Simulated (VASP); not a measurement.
Here is the system:

```
BiB
1.0
    3.59918     0.00000     0.00000
   -1.79959     3.11698     0.00000
    0.00000     0.00000     6.10042
B Bi
2 2
Direct
  0.00000   0.00000   0.00000
  0.00000   0.00000   0.50000
  0.33333   0.66667   0.25000
  0.66667   0.33333   0.75000
```

Calculation: PBEsol GGA, VASP's PBE PAW potentials (set 64) (plane waves; VASP). Numerical set-up: 620 eV cut-off, 10×10×5 Γ-centred mesh, first-order Methfessel-Paxton smearing of 0.10 eV, potentials B Bi_d.

Energy and stress use the plane-wave basis of the starting cell.

Question: The ions, cell shape and volume at an external pressure of 10.0 GPa are relaxed. Which structure does the run end with?

Answer: 
```
BiB
1.0
    3.50985     0.00000     0.00000
   -1.75493     3.03962     0.00000
    0.00000     0.00000     6.11275
B Bi
2 2
Cartesian
  3.50985   0.00000   0.00000
  3.50985   0.00000   3.05637
  0.00000   2.02642   1.52819
  1.75493   1.01321   4.58456
```
Space group P6_3/mmc (194), at a tolerance of 0.03 Å.

Question: How do energy and volume change from the first to the last step?

Answer: The energy (σ→0) changes by +35.8 meV/atom and the volume by -4.7 %, in 6 ionic steps.

The structure was generated: BBi was put into the NiAs type type (P6_3/mmc), which need not be its known phase. This run relaxes it under an external pressure of 10 GPa. Symmetry was kept, so distortions that lower it aren't found.
